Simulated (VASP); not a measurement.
Data:

```xyz
4
Lattice="2.2875 -3.9620 0.0000 2.2875 3.9620 0.0000 0.0000 0.0000 7.4418" Properties=species:S:1:pos:R:3 pbc="T T T"
Mg     2.2875    -1.3207     3.7189
Mg     2.2875     1.3207     7.4398
Te     2.2875    -1.3207     6.5211
Te     2.2875     1.3207     2.8001
```

Level of theory: MS2 meta-GGA, VASP's PBE PAW potentials (set 64) (plane waves; VASP). Settings: 520 eV cut-off, 6×6×4 Γ-centred mesh, tetrahedra with Blöchl corrections, potentials Mg Te.

Unless said otherwise, spin-orbit coupling is left out, though it shifts the bands of the heavy elements here.

Task: Tabulate the total density of states (states/eV per cell) against energy (eV; zero at the valence-band maximum or, without a gap, the Fermi level).

Result: 
(E (eV), DOS (states/eV)): (-9.93, 2.07); (-9.21, 0.00); (-8.59, 0.00); (-7.87, 0.00); (-7.15, 0.00); (-6.43, 0.00); (-5.82, 0.00); (-5.10, 0.00); (-4.38, 0.00); (-3.76, 0.00); (-3.04, 2.35); (-2.32, 1.57); (-1.70, 3.07); (-0.98, 6.04); (-0.26, 2.55); (0.46, 0.00); (1.07, 0.00); (1.79, 0.00); (2.51, 0.00); (3.13, 0.00); (3.85, 2.14); (4.57, 3.58); (5.29, 5.10); (5.91, 2.22); (6.63, 0.00)
Within 2 eV below the valence-band maximum the largest weight inside VASP's projection spheres is Te p.

The compound is MgTe in the wurtzite structure. It was relaxed first.
